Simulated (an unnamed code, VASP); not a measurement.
## One calculation of AlOs, two programs

File POSCAR:

```
AlOs
1.0
    3.1052200000      0.0000000000      0.0000000000
    0.0000000000      3.1052200000      0.0000000000
    0.0000000000      0.0000000000      3.1052200000
Al Os
1 1
Direct
    0.5000000000      0.5000000000      0.5000000000
    0.0000000000      0.0000000000      0.0000000000
```

INCAR.step1

```
PREC = Accurate
ENCUT = 660
ISMEAR = -1
SIGMA = 0.1
LREAL = F
LASPH = T
NELM = 120
NBANDS = 12
GGA = PE
ALGO = Normal
EDIFF = 1E-5
LWAVE = T
LCHARG = F
GGA_COMPAT = F
```

INCAR.step2

```
PREC = Accurate
ENCUT = 660
EDIFF = 1E-6
ISMEAR = -1
SIGMA = 0.1
LREAL = F
LASPH = T
NELM = 120
ALGO = Normal
ISIF = 2
LWAVE = F
LCHARG = T
METAGGA = R2SCAN
LMIXTAU = T
LELF = T
LVHAR = T
NBANDS = 12
ISTART = 1
GGA_COMPAT = F
```

The input KPOINTS:

```
Automatic mesh
0
Gamma
  11 11 11
```

Input for the unnamed code:

```yaml
crystal:
  lattice:
    - [3.10522, 0.0, 0.0]
    - [0.0, 3.10522, 0.0]
    - [0.0, 0.0, 3.10522]
  atoms:
    - { symbol: Al, position: [0.5, 0.5, 0.5] }
    - { symbol: Os, position: [0.0, 0.0, 0.0] }
  symmetry: { tolerance: 0.0003 }
kpoints:
  mp_grid: { grid: [11, 11, 11], shift: [0, 0, 0] }
  band_path:
    path:
      - [0.0, 0.0, 0.0]
      - [0.0, 0.5, 0.0]
      - [0.5, 0.5, 0.0]
      - [0.0, 0.0, 0.0]
      - [0.5, 0.5, 0.5]
      - [0.0, 0.5, 0.0]
      - [0.5, 0.5, 0.5]
      - [0.5, 0.5, 0.0]
    npoints: 8
magnetization:
  spin_polarized: false
scf:
  occupations: { method: fermi_dirac }
  lower_state_search: "off"
  max_iter: 200
hamiltonian:
  pseudopotentials: { kind: paw }
  xc: r2scan
basis:
  ecutwfc: 500
  fft_grid_basis: typed
output:
  forces: true
  stress: true
  eigenvalues: true
  bader: true
  populations: true
  elf: true
  write_potential: true
  volumetric_format: npy
  dos:
    e_range: [-12, 8]
    de: 0.05
    projected: { site_lists: { Al: [Al], Os: [Os] } }
checkpoint:
  read: saved_state
```

Alike in both runs: task single point; functional r2SCAN; k mesh 11 × 11 × 11; no spin polarisation.

|  | VASP | unnamed code |
| --- | --- | --- |
| version | VASP 6.6.1 | unnamed code |
| potentials or method | VASP PAW PBE potentials, release 64 (Al, Os) | PAW plane waves |
| plane-wave cutoff (eV) | 660 | 500 |
| occupations | fermi-dirac, width 0.1 eV | fermi-dirac |
| valence electrons in the cell | 11 | 19 |

|  | VASP | unnamed code | unnamed code less VASP |
| --- | --- | --- | --- |
| pressure (GPa) | -21.4 | -21.2 | +0.14 |

VASP's potentials were made for PBE, not for r2SCAN. VASP's potentials hold 11 valence electrons a cell and the unnamed code's 19, so a difference there can come from the potentials and not from the codes.

Spin-orbit coupling is off throughout.
